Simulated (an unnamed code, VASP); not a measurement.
## ZnSe in two plane-wave programs

Aim: how closely do two programs agree when they are given the same cell, functional and k mesh? The cell is taken from a series of runs on this material, whose earlier steps may have relaxed or scaled it; both programs get it as it stands.

Program: the unnamed code. Level of theory: plane waves, with VASP 6.6.1 beside it; zone-centre phonons at PBEsol. Results are calculated unless marked as measured.

**1. Starting point**

The cell holds 2 atoms: 1 Zn and 1 Se. Its edges and angles: a = 4.031 Å, b = 4.031 Å, c = 24.200 Å, α = 90.0°, β = 90.0°, γ = 120.0°. Vacuum lies along c.

As a file:

```xyz
2
Lattice="4.0314 0.0000 0.0000 -2.0157 3.4913 0.0000 0.0000 0.0000 24.2000" Properties=species:S:1:pos:R:3
Zn    0.0000    2.3275   10.0937
Se    2.0157    1.1638    9.9063
```

**2. VASP: zone-centre phonons, PBEsol**

Second derivatives magnify differences that forces hide, and they need a tight electronic threshold.

Lines of VASP's logs that name or quote its potential files are left out.

File INCAR:

```
SYSTEM = ZnSe
PREC = Accurate
ENCUT = 500
EDIFF = 1E-08
NELM = 120
ISMEAR = 0
SIGMA = 0.01
LREAL = .FALSE.
ALGO = Normal
GGA = PS
NBANDS = 15
LORBIT = 11
LWAVE = .FALSE.
LCHARG = .FALSE.
ISIF = 2
IBRION = 8
LASPH = .TRUE.
GGA_COMPAT = .FALSE.
EFERMI = MIDGAP
NELMDL = -8
KPAR = 2
```

File POSCAR:

```
ZnSe
1.0
    4.0314105662      0.0000000000      0.0000000000
   -2.0157052831      3.4913039634      0.0000000000
    0.0000000000      0.0000000000     24.2000000000
Zn Se
1 1
Direct
    0.3333333333      0.6666666667      0.4170930922
    0.6666666666      0.3333333334      0.4093531888
```

File KPOINTS:

```
Automatic mesh
0
Gamma
9 9 1
0 0 0
```

Potentials, in the order of the species: Zn and Se (PBE family, release 64).

The run is started by

```
mpirun -np 2 vasp_std
```

Numbers of over 12 decimals in the logs are rounded to 6 here.

The program printed:

```text
[banner, memory and clock lines left out]
running    2 mpi-ranks, on    1 nodes
 distrk:  each k-point on    1 cores,    2 groups
 distr:  one band on    1 cores,    1 groups

 POSCAR found type information on POSCAR ZnSe
 POSCAR found :  2 types and       2 ions
|                                                                             |
|               ----> ADVICE to this user running VASP <----                  |
|                                                                             |
|     You enforced a specific xc type in the INCAR file but a different       |
|     [... a line on the potential file left out ...]
|     I HOPE YOU KNOW WHAT YOU ARE DOING!                                     |
|                                                                             |

 LDA part: xc-table for (Slater+PW92), standard interpolation
 POSCAR, INCAR and KPOINTS ok, starting setup
 FFT: planning ... GRIDC
 FFT: planning ... GRID_SOFT
 FFT: planning ... GRID
 WAVECAR not read
 entering main loop
       N       E                     dE             d eps       ncg     rms          rms(c)
DAV:   1     0.939239328606E+02    0.93924E+02   -0.59303E+03   360   0.806E+02
DAV:   2     0.501492455017E+01   -0.88909E+02   -0.85167E+02   439   0.181E+02
DAV:   3    -0.630521465213E+01   -0.11320E+02   -0.11268E+02   431   0.610E+01
DAV:   4    -0.659992076829E+01   -0.29471E+00   -0.29428E+00   423   0.107E+01
DAV:   5    -0.660454722849E+01   -0.46265E-02   -0.46255E-02   444   0.123E+00
DAV:   6    -0.660463852532E+01   -0.91297E-04   -0.91296E-04   451   0.185E-01
DAV:   7    -0.660464069098E+01   -0.21657E-05   -0.21656E-05   493   0.286E-02
DAV:   8    -0.660464075216E+01   -0.61177E-07   -0.61132E-07   458   0.511E-03    0.499E+00
DAV:   9    -0.617074824857E+01    0.43389E+00   -0.11642E+00   545   0.299E+01    0.374E+00
DAV:  10    -0.614476677571E+01    0.25981E-01   -0.43099E-01   458   0.478E+00    0.147E+00
DAV:  11    -0.614352732389E+01    0.12395E-02   -0.10055E-02   479   0.960E-01    0.311E-01
DAV:  12    -0.614328798057E+01    0.23934E-03   -0.30973E-03   458   0.745E-01    0.817E-02
DAV:  13    -0.614345436518E+01   -0.16638E-03   -0.57211E-04   519   0.363E-01    0.429E-02
DAV:  14    -0.614351466454E+01   -0.60299E-04   -0.19037E-04   479   0.141E-01    0.120E-02
[...]
DAV:  21    -0.614376905098E+01   -0.12816E-04   -0.31763E-07   409   0.207E-03    0.399E-04
DAV:  22    -0.614377179817E+01   -0.27472E-05   -0.39366E-08   401   0.167E-03    0.174E-04
DAV:  23    -0.614377338429E+01   -0.15861E-05   -0.32162E-08   380   0.111E-03    0.993E-05
DAV:  24    -0.614377400816E+01   -0.62388E-06   -0.11712E-08   401   0.420E-04    0.458E-05
DAV:  25    -0.614377428453E+01   -0.27636E-06   -0.47931E-09   380   0.228E-04    0.466E-05
DAV:  26    -0.614377438773E+01   -0.10321E-06   -0.12478E-09   364   0.229E-04    0.238E-05
DAV:  27    -0.614377441228E+01   -0.24547E-07    0.52062E-10   355   0.953E-05    0.122E-05
DAV:  28    -0.614377442069E+01   -0.84040E-08    0.83687E-10   341   0.412E-05
   1 F= -.61437744E+01 E0= -.61437744E+01  d E =0.000000E+00
 Linear response reoptimize wavefunctions to high precision
DAV:   1    -0.614377442220E+01   -0.15143E-08    0.90228E-10   313   0.270E-05
DAV:   2    -0.614377442216E+01    0.38199E-10    0.93825E-10   334   0.728E-06
 Linear response DOF=           4
 Linear response progress:
  Degree of freedom:   1/  4
       N       E                     dE             d eps       ncg     rms          rms(c)
RMM:   1    -0.211846799964E+00   -0.21185E+00   -0.11485E-02  1789   0.196E+00
RMM:   2    -0.210536150759E+00    0.13106E-02   -0.27549E-03  1899   0.396E-01    0.112E-01
RMM:   3    -0.210331363162E+00    0.20479E-03   -0.95201E-05  2053   0.661E-02    0.683E-02
RMM:   4    -0.210057592285E+00    0.27377E-03   -0.22261E-05  2209   0.330E-02    0.262E-03
RMM:   5    -0.210067898646E+00   -0.10306E-04   -0.16226E-06  2328   0.603E-03    0.161E-03
RMM:   6    -0.210077404062E+00   -0.95054E-05   -0.45347E-07  2439   0.294E-03    0.329E-04
RMM:   7    -0.210076263121E+00    0.11409E-05   -0.25587E-07  2446   0.637E-04    0.153E-04
RMM:   8    -0.210074661587E+00    0.16015E-05   -0.17417E-08  2370   0.456E-04    0.304E-05
RMM:   9    -0.210074754313E+00   -0.92726E-07   -0.38421E-08  2369   0.977E-05    0.132E-05
RMM:  10    -0.210074809693E+00   -0.55380E-07   -0.63110E-09  2402   0.447E-05    0.319E-06
RMM:  11    -0.210074808458E+00    0.12344E-08   -0.11923E-08  2381   0.190E-05    0.161E-06
 first order change of Fermi-energy  -0.97163E+00
 force on displaced ion       1 direction 1 : -10.009   0.001  -0.000
 Linear response progress:
  Degree of freedom:   2/  4
       N       E                     dE             d eps       ncg     rms          rms(c)
RMM:   1    -0.218222050584E+00   -0.21822E+00    0.64966E-03   505   0.223E+00
RMM:   2    -0.218164503090E+00    0.57547E-04   -0.15122E-03   560   0.263E-01    0.622E-02
RMM:   3    -0.217908354673E+00    0.25615E-03   -0.68295E-05   613   0.572E-02    0.394E-02
RMM:   4    -0.217594851809E+00    0.31350E-03   -0.47862E-05   654   0.461E-02    0.517E-03
RMM:   5    -0.217595036074E+00   -0.18426E-06   -0.27331E-06   654   0.129E-02    0.305E-03
RMM:   6    -0.217605564157E+00   -0.10528E-04   -0.14896E-06   677   0.635E-03    0.938E-04
RMM:   7    -0.217599573785E+00    0.59904E-05   -0.22230E-07   677   0.228E-03    0.678E-04
RMM:   8    -0.217604456263E+00   -0.48825E-05   -0.43361E-07   659   0.233E-03    0.392E-04
RMM:   9    -0.217608152851E+00   -0.36966E-05   -0.72982E-08   661   0.810E-04    0.226E-04
RMM:  10    -0.217611508430E+00   -0.33556E-05   -0.19220E-07   654   0.997E-04    0.124E-04
RMM:  11    -0.217611128364E+00    0.38007E-06   -0.38058E-08   734   0.386E-04    0.734E-05
RMM:  12    -0.217611334039E+00   -0.20568E-06   -0.24721E-08   712   0.375E-04    0.545E-05
RMM:  13    -0.217611077511E+00    0.25653E-06   -0.66011E-09   700   0.172E-04    0.181E-05
RMM:  14    -0.217611054989E+00    0.22523E-07   -0.26385E-09   723   0.118E-04    0.173E-05
RMM:  15    -0.217611094668E+00   -0.39679E-07   -0.36499E-10   676   0.516E-05    0.812E-06
RMM:  16    -0.217611144188E+00   -0.49521E-07   -0.20238E-10   739   0.438E-05    0.371E-06
RMM:  17    -0.217611133869E+00    0.10319E-07    0.50406E-10   689   0.244E-05    0.315E-06
RMM:  18    -0.217611129366E+00    0.45030E-08    0.97053E-10   713   0.209E-05    0.126E-06
 first order change of Fermi-energy   0.50003E+00
 force on displaced ion       1 direction 3 :  -0.000   0.000  -0.238
 Linear response progress:
  Degree of freedom:   3/  4
       N       E                     dE             d eps       ncg     rms          rms(c)
RMM:   1    -0.828372144132E-01   -0.82837E-01    0.12670E-01  2930   0.181E+00
RMM:   2    -0.820499291047E-01    0.78729E-03   -0.44850E-03  2043   0.563E-01    0.147E-01
RMM:   3    -0.823282624078E-01   -0.27833E-03   -0.40881E-04  2064   0.136E-01    0.793E-02
RMM:   4    -0.826909029584E-01   -0.36264E-03   -0.11376E-04  2218   0.594E-02    0.108E-02
RMM:   5    -0.827040600470E-01   -0.13157E-04   -0.66798E-06  2281   0.151E-02    0.541E-03
RMM:   6    -0.826950552268E-01    0.90048E-05   -0.47405E-07  2349   0.454E-03    0.209E-03
RMM:   7    -0.826983570577E-01   -0.33018E-05   -0.56750E-07  2193   0.152E-03    0.491E-04
RMM:   8    -0.827024900296E-01   -0.41330E-05   -0.10414E-07  2330   0.681E-04    0.965E-05
RMM:   9    -0.827031045142E-01   -0.61448E-06   -0.10558E-07  2379   0.255E-04    0.387E-05
RMM:  10    -0.827031978719E-01   -0.93358E-07   -0.43526E-08  2107   0.102E-04    0.121E-05
RMM:  11    -0.827033060841E-01   -0.10821E-06   -0.35758E-08  2361   0.408E-05    0.926E-06
RMM:  12    -0.827032952319E-01    0.10852E-07   -0.13739E-08  2329   0.221E-05    0.915E-07
RMM:  13    -0.827032983813E-01   -0.31495E-08   -0.12060E-08  2187   0.140E-05    0.571E-07
 first order change of Fermi-energy   0.97157E+00
 force on displaced ion       2 direction 1 :  -9.935   0.001   0.000
 Linear response progress:
  Degree of freedom:   4/  4
       N       E                     dE             d eps       ncg     rms          rms(c)
RMM:   1    -0.111318281692E+00   -0.11132E+00    0.93622E-02   829   0.138E+00
RMM:   2    -0.111295267537E+00    0.23014E-04   -0.12810E-03   572   0.285E-01    0.559E-02
RMM:   3    -0.111376148786E+00   -0.80881E-04   -0.11166E-04   682   0.681E-02    0.348E-02
RMM:   4    -0.111485070747E+00   -0.10892E-03   -0.48476E-05   706   0.334E-02    0.116E-02
RMM:   5    -0.111481100569E+00    0.39702E-05   -0.19018E-06   624   0.120E-02    0.448E-03
RMM:   6    -0.111471759703E+00    0.93409E-05   -0.39946E-07   664   0.522E-03    0.119E-03
RMM:   7    -0.111464408554E+00    0.73511E-05   -0.20674E-07   693   0.198E-03    0.519E-04
RMM:   8    -0.111463514751E+00    0.89380E-06   -0.74638E-08   639   0.967E-04    0.352E-04
RMM:   9    -0.111457337047E+00    0.61777E-05   -0.18422E-07   649   0.118E-03    0.162E-04
RMM:  10    -0.111456507949E+00    0.82910E-06   -0.29400E-08   706   0.393E-04    0.133E-04
RMM:  11    -0.111456534131E+00   -0.26182E-07   -0.53312E-08   659   0.429E-04    0.534E-05
RMM:  12    -0.111456608808E+00   -0.74677E-07   -0.14134E-08   738   0.209E-04    0.443E-05
RMM:  13    -0.111456492713E+00    0.11609E-06   -0.83587E-09   670   0.155E-04    0.146E-05
RMM:  14    -0.111456432555E+00    0.60158E-07   -0.30199E-09   702   0.782E-05    0.838E-06
RMM:  15    -0.111456440437E+00   -0.78819E-08   -0.22765E-09   715   0.508E-05    0.374E-06
 first order change of Fermi-energy  -0.49967E+00
 force on displaced ion       2 direction 3 :  -0.000   0.000  -0.217
 Linear response finished
```

OUTCAR, selected parts (step 2):

```text
ion  position               nearest neighbor table
   1  0.333  0.667  0.417-   2 2.34   2 2.34   2 2.34
   2  0.667  0.333  0.409-   1 2.34   1 2.34   1 2.34

  LATTYP: Found a hexagonal cell.
 ALAT       =     4.0314105662
 C/A-ratio  =     6.0028616790

 Subroutine GETGRP returns: Found  6 space group operations
 (whereof  6 operations were pure point group operations)

The static configuration has the point symmetry C_3v.

 Found     12 irreducible k-points:

   k-points           NKPTS =     12   k-points in BZ     NKDIM =     12   number of bands    NBANDS=     15

   dimension x,y,z NGX =    30 NGY =   30 NGZ =  180
   dimension x,y,z NGXF=    60 NGYF=   60 NGZF=  360

   ENCUT  =  500.0 eV  36.75 Ry    6.06 a.u.   7.35  7.35 44.12*2*pi/ulx,y,z

   NELECT =      18.0000    total number of electrons

 k-points in reciprocal lattice and weights: Automatic mesh
   0.00000000  0.00000000  0.00000000       0.012
   0.11111111 -0.00000000  0.00000000       0.074
   0.22222222  0.00000000  0.00000000       0.074
   0.33333333  0.00000000  0.00000000       0.074
   0.44444444  0.00000000  0.00000000       0.074
   0.11111111  0.11111111  0.00000000       0.074
   0.22222222  0.11111111  0.00000000       0.148
   0.33333333  0.11111111  0.00000000       0.148
   0.44444444  0.11111111  0.00000000       0.074
   0.22222222  0.22222222  0.00000000       0.074
   0.33333333  0.22222222  0.00000000       0.148
   0.33333333  0.33333333  0.00000000       0.025

 average (electrostatic) potential at core
       1 -43.2432       2 -61.8119

  Total        0.1079992      0.1079992     -0.0014979      0.0000000      0.0000000      0.0000000
  in kB        0.5080085      0.5080085     -0.0070457      0.0000000      0.0000000      0.0000000
  external PRESSURE =       0.3363238 kB  Pullay stress =       0.0000000 kB

  energy-cutoff  :      500.00
  volume of cell :      340.61
      direct lattice vectors                 reciprocal lattice vectors
     4.031410566  0.000000000  0.000000000     0.248052135  0.143212967  0.000000000
    -2.015705283  3.491303963  0.000000000     0.000000000  0.286425934  0.000000000
     0.000000000  0.000000000 24.200000000     0.000000000  0.000000000  0.041322314

 POSITION                                       TOTAL-FORCE (eV/Angst)
 -----------------------------------------------------------------------------------
     -0.00000      2.32754     10.09365         0.000000     -0.000000      0.010084
      2.01571      1.16377      9.90635         0.000000      0.000000     -0.010084
 -----------------------------------------------------------------------------------
    total drift:                                0.000001     -0.000000      0.000104

 Eigenvectors and eigenvalues of the dynamical matrix
 ----------------------------------------------------

   1 f  =    8.255864 THz    51.873125 2PiTHz  275.385987 cm-1    34.143495 meV
             X         Y         Z           dx          dy          dz
     -0.000000  2.327536 10.093653    -0.740835   -0.000000    0.000000
      2.015705  1.163768  9.906347     0.671687    0.000000    0.000000

   2 f  =    8.255864 THz    51.873125 2PiTHz  275.385987 cm-1    34.143495 meV
             X         Y         Z           dx          dy          dz
     -0.000000  2.327536 10.093653     0.000000   -0.740835   -0.000000
      2.015705  1.163768  9.906347    -0.000000    0.671687    0.000000

   3 f  =    1.250741 THz     7.858638 2PiTHz   41.720234 cm-1     5.172647 meV
             X         Y         Z           dx          dy          dz
     -0.000000  2.327536 10.093653     0.000000   -0.000000    0.754574
      2.015705  1.163768  9.906347    -0.000000   -0.000000   -0.656215

   4 f/i=    0.015197 THz     0.095488 2PiTHz    0.506932 cm-1     0.062851 meV
             X         Y         Z           dx          dy          dz
     -0.000000  2.327536 10.093653     0.085781   -0.666187    0.000000
      2.015705  1.163768  9.906347     0.094612   -0.734768    0.000000

   5 f/i=    0.015197 THz     0.095488 2PiTHz    0.506932 cm-1     0.062851 meV
             X         Y         Z           dx          dy          dz
     -0.000000  2.327536 10.093653    -0.666187   -0.085781    0.000000
      2.015705  1.163768  9.906347    -0.734768   -0.094612    0.000000

   6 f/i=    0.028187 THz     0.177107 2PiTHz    0.940231 cm-1     0.116574 meV
             X         Y         Z           dx          dy          dz
     -0.000000  2.327536 10.093653     0.000000    0.000000    0.656215
      2.015705  1.163768  9.906347    -0.000000    0.000000    0.754574

 ELASTIC MODULI CONTR FROM IONIC RELAXATION (kBar)
 Direction    XX          YY          ZZ          XY          YZ          ZX
 --------------------------------------------------------------------------------
 XX         -93.1773    -11.5498     -1.1845     -0.0000     -7.7439     -0.0000
 YY         -11.5498    -93.1773     -1.1845      0.0000      7.7439      0.0000
 ZZ          -1.1845     -1.1845     -0.0268     -0.0000      0.0000      0.0000
 XY          -0.0000      0.0000     -0.0000    -40.8137     -0.0000     -8.7663
 YZ          -7.7439      7.7439      0.0000     -0.0000     -1.4693     -0.0000
 ZX          -0.0000      0.0000      0.0000     -8.7663     -0.0000     -1.8829
 --------------------------------------------------------------------------------
```

The gap is read on the k-mesh alone, so it is an upper bound where the band edges lie off the mesh. Energies printed during the response cycles are not total energies of the cell. The PAW data sets were made with PBE, which is usual practice but a small mismatch for other functionals.

(Part 1 of 2 ends here.)

[Lines on the potential files, build, host, timing and source positions are cut from VASP's logs without a mark.]

[Logs are printed without paths, hosts, clocks, repeated set-up lines and the standing remarks that a program may print on its own settings, such as how far it seeks lower states.]

[Hosts, paths, dates, database ids (printed as entryN), source tags and the programs' standing remarks are cut or masked in the printed files.]
